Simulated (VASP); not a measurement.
Method: PBE GGA, VASP's PBE PAW potentials (set 64) (plane waves; VASP 6.6.1).

VASP input:

### INCAR
```
! general
SYSTEM   =  Ir, (111) planes slid
PREC     =  Normal
ENCUT    =  400
LREAL    =  Auto
LASPH    =  .True.
SYMPREC  =  1E-4

! electronic loop
EDIFF    =  1E-5
NELM     =  100
NELMIN   =  4
ALGO     =  Normal
LMAXMIX  =  6

! smearing
ISMEAR   =  1
SIGMA    =  0.1

! functional
GGA      =  PE

! ions
IBRION   =  2
NSW      =  0
ISIF     =  2
EDIFFG   =  -0.03

! output
LWAVE    =  .True.
LCHARG   =  .False.
```

File KPOINTS:
```
Automatic mesh
0
Gamma
14 14 2
0 0 0
```

POSCAR:
```
Ir, (111) planes slid
2.715290
  1.0000000000   0.0000000000   0.0000000000
 -0.5000000000   0.8660253601   0.0000000000
 -0.3124999540  -0.1804219807   7.3484692243
Ir
9
Cartesian
  0.0000002500   0.0000001443   0.0007348469
  0.5000005676   0.2886748640   0.8172306109
  0.0000003852   0.5773504497   1.6337263749
  0.5000007028   0.8660251694   2.4502221389
  0.5000005205   0.2886753951   3.2667179028
 -0.0000004744   0.5773499343   4.0832210153
  0.4999993432   0.8660255200   4.8997167793
  0.4999996608   0.2886748797   5.7162125432
 -0.0000005216   0.5773504654   6.5327083072
```

POTCAR, in this order: Ir (PBE.64 set). Program: vasp_std.

Output

### OSZICAR
```
       N       E                     dE             d eps       ncg     rms          rms(c)
DAV:   1     0.798706263724E+03    0.79871E+03   -0.30248E+04 10984   0.137E+03
DAV:   2    -0.229772788228E+02   -0.82168E+03   -0.79284E+03 11040   0.480E+02
DAV:   3    -0.791817391702E+02   -0.56204E+02   -0.52736E+02 15144   0.118E+02
DAV:   4    -0.831762779388E+02   -0.39945E+01   -0.37091E+01 15432   0.279E+01
DAV:   5    -0.833394488804E+02   -0.16317E+00   -0.15986E+00 13976   0.445E+00    0.462E+01
DAV:   6    -0.795664158429E+02    0.37730E+01   -0.97031E+00 14976   0.217E+01    0.204E+01
DAV:   7    -0.130966305508E+03   -0.51400E+02   -0.27283E+02 21584   0.129E+02    0.801E+01
DAV:   8    -0.854334916337E+02    0.45533E+02   -0.71473E+01 18768   0.590E+01    0.341E+01
DAV:   9    -0.812808570442E+02    0.41526E+01   -0.25857E+01 17752   0.329E+01    0.173E+01
DAV:  10    -0.783718873261E+02    0.29090E+01   -0.25707E+01 19536   0.296E+01    0.537E+00
DAV:  11    -0.787469278963E+02   -0.37504E+00   -0.37714E+00 15656   0.839E+00    0.547E+00
DAV:  12    -0.785441382038E+02    0.20279E+00   -0.76346E-01 18040   0.626E+00    0.275E+00
DAV:  13    -0.784891842162E+02    0.54954E-01   -0.28069E-01 18792   0.373E+00    0.140E+00
DAV:  14    -0.784906605676E+02   -0.14764E-02   -0.24213E-02 13792   0.996E-01    0.116E+00
DAV:  15    -0.784965422188E+02   -0.58817E-02   -0.59109E-02 20600   0.155E+00    0.858E-01
DAV:  16    -0.784976142989E+02   -0.10721E-02   -0.38497E-03 14440   0.413E-01    0.878E-01
DAV:  17    -0.784957483345E+02    0.18660E-02   -0.36283E-03 18168   0.459E-01    0.799E-01
DAV:  18    -0.784914926484E+02    0.42557E-02   -0.88967E-03 19568   0.564E-01    0.509E-01
DAV:  19    -0.784911125586E+02    0.38009E-03   -0.77467E-04 15120   0.137E-01    0.437E-01
DAV:  20    -0.784906377789E+02    0.47478E-03   -0.29800E-04 16336   0.888E-02    0.371E-01
DAV:  21    -0.784900150608E+02    0.62272E-03   -0.64800E-04 16776   0.144E-01    0.260E-01
DAV:  22    -0.784895757754E+02    0.43929E-03   -0.85628E-04 18120   0.172E-01    0.135E-01
DAV:  23    -0.784894590046E+02    0.11677E-03   -0.31175E-04 16664   0.974E-02    0.638E-02
DAV:  24    -0.784894377876E+02    0.21217E-04   -0.59214E-05  9368   0.373E-02    0.390E-02
DAV:  25    -0.784894385742E+02   -0.78662E-06   -0.10200E-05  7008   0.205E-02
   1 F= -.78489439E+02 E0= -.78490036E+02  d E =0.179236E-02
```

**OUTCAR**
```
------------------------ aborting loop because EDIFF is reached ----------------------------------------
  FORCE on cell =-STRESS in cart. coord.  units (eV):
  Direction    XX          YY          ZZ          XY          YZ          ZX
  --------------------------------------------------------------------------------------
  Total        8.5605016      7.7617960     17.0010109      0.6916986      1.5534419      2.6906418
  in kB      107.6548609     97.6105266    213.8007278      8.6986391     19.5357213     33.8368799
  external PRESSURE =     139.6887051 kB  Pullay stress =       0.0000000 kB
  volume of cell :      127.40
      direct lattice vectors                 reciprocal lattice vectors
     2.715290000  0.000000000  0.000000000     0.368284787  0.212629332  0.020882170
    -1.357645000  2.351510000  0.000000000     0.000000000  0.425258664  0.010441088
    -0.848528000 -0.489898000 19.953225000     0.000000000  0.000000000  0.050117212
 POSITION                                       TOTAL-FORCE (eV/Angst)
 -----------------------------------------------------------------------------------
      0.00000      0.00000      0.00200         0.531486      0.306854      4.261315
      1.35765      0.78384      2.21902         0.152144      0.087841      0.004456
      0.00000      1.56767      4.43604         0.060178      0.034744      0.061451
      0.00000     -0.00000      6.65306        -0.005211     -0.003009     -0.034971
      1.35765      0.78384      8.87009        -0.000000     -0.000000      0.000000
     -0.00000      1.56767     11.08713         0.005211      0.003009      0.034971
     -0.00000      0.00000     13.30415        -0.060178     -0.034744     -0.061451
      1.35764      0.78384     15.52117        -0.152144     -0.087841     -0.004456
     -0.00000      1.56767     17.73820        -0.531486     -0.306854     -4.261315
 -----------------------------------------------------------------------------------
    total drift:                               -0.000298     -0.000206      0.000730
  FREE ENERGIE OF THE ION-ELECTRON SYSTEM (eV)
  ---------------------------------------------------
  free  energy   TOTEN  =       -78.4894385742 eV

  energy  without entropy=      -78.4912309295  energy(sigma->0) =      -78.49003603
```
(Selected blocks of OUTCAR.)

The cell is a supercell, built from Ir (fcc). VASP warned that the highest band is occupied, so more bands are needed.
